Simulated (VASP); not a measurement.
```
CELL_PARAMETERS angstrom
     -2.44748     2.44748     2.44748
      2.44748    -2.44748     2.44748
      2.44748     2.44748    -2.44748
ATOMIC_POSITIONS crystal
  Ba 0.00000 0.00000 0.00000
```

Calculation: PBEsol GGA, VASP's PBE PAW potentials (set 64) (plane waves; VASP). Numerical set-up: 480 eV cut-off, 10×10×10 Γ-centred mesh, first-order Methfessel-Paxton smearing of 0.10 eV, potentials Ba_sv.

Energy and stress use the plane-wave basis of the starting cell.

### Question
The ions, cell shape and volume at an external pressure of 20.0 GPa are relaxed. Give the cell that the relaxation ends in.

### Answer

```
CELL_PARAMETERS angstrom
     -1.92266     1.92266     1.92266
      1.92266    -1.92266     1.92266
      1.92266     1.92266    -1.92266
ATOMIC_POSITIONS crystal
  Ba 0.00000 0.00000 0.00000
```
Space group Im-3m (229), at a tolerance of 0.03 Å.

### Question
How do energy and volume change from the first to the last step?

### Answer
The energy (σ→0) changes by +1107.6 meV/atom and the volume by -51.5 %, in 5 ionic steps.

| step | E(σ→0) (eV) | max force (eV/Å) | pressure (GPa) | volume (Å³) |
|---|---|---|---|---|
| 1 | -2.1468 | 0.000 | 0.01 | 58.64 |
| 2 | 3.9997 | 0.000 | 184.51 | 15.88 |
| 3 | -1.3094 | 0.000 | 15.44 | 30.90 |
| 4 | -1.2146 | 0.000 | 17.01 | 29.96 |
| 5 | -1.0392 | 0.000 | 20.05 | 28.43 |

The crystal is Ba held in the bcc structure, which is hypothetical at 20 GPa: real barium changes to other structures well below this pressure. This run relaxes it under an external pressure of 20 GPa. Symmetry was kept, so distortions that lower it aren't found.
